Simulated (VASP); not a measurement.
OSZICAR of a VASP run on TiO2 (rutile):

**OSZICAR**
```
       N       E                     dE             d eps       ncg     rms          rms(c)
DAV:   1     0.722836555533E+03    0.72284E+03   -0.27928E+04  1680   0.231E+03
DAV:   2     0.632485517772E+02   -0.65959E+03   -0.63861E+03  1740   0.628E+02
DAV:   3    -0.643830778901E+02   -0.12763E+03   -0.12401E+03  2700   0.231E+02
DAV:   4    -0.701878087859E+02   -0.58047E+01   -0.57982E+01  2252   0.528E+01
DAV:   5    -0.704181042600E+02   -0.23030E+00   -0.23023E+00  2408   0.907E+00    0.347E+01
DAV:   6    -0.535773432978E+02    0.16841E+02   -0.11232E+02  2032   0.107E+02    0.119E+01
DAV:   7    -0.534231779000E+02    0.15417E+00   -0.14042E+01  2124   0.307E+01    0.852E+00
DAV:   8    -0.535474214304E+02   -0.12424E+00   -0.35319E+00  2096   0.181E+01    0.402E+00
DAV:   9    -0.533800483283E+02    0.16737E+00   -0.16946E+00  2132   0.121E+01    0.121E+00
DAV:  10    -0.533847246908E+02   -0.46764E-02   -0.12033E-01  2108   0.280E+00    0.267E-01
DAV:  11    -0.533843338318E+02    0.39086E-03   -0.97899E-03  2196   0.782E-01    0.719E-02
DAV:  12    -0.533843604647E+02   -0.26633E-04   -0.56232E-04  2080   0.202E-01    0.548E-02
DAV:  13    -0.533843423293E+02    0.18135E-04   -0.10740E-04  2192   0.714E-02    0.897E-03
DAV:  14    -0.533843428419E+02   -0.51261E-06   -0.61679E-06  1772   0.218E-02
   1 F= -.46015592E+02 E0= -.46015592E+02  d E =-.460156E+02
```

Q: Which electronic solver shows in the log?

A: It is blocked Davidson (ALGO = Normal, or the opening steps of other solvers). The INCAR had ALGO = Normal.

Q: Can the final energy be trusted as converged?

A: The calculation finished and met its thresholds. It stopped with EDIFF = 1E-6, NELM = 100, NSW = 40 and EDIFFG = -0.02 after 1 ionic step (PBE GGA, plane waves, VASP's PBE PAW potentials (set 64)).

The compound is TiO2 in the rutile structure. This run relaxes it under an external pressure of 20 GPa (PSTRESS = 200), so the F and E0 of the last line are the enthalpy, E + PV (-46.016 eV). The energy itself is that of the last DAV line, -53.384 eV.
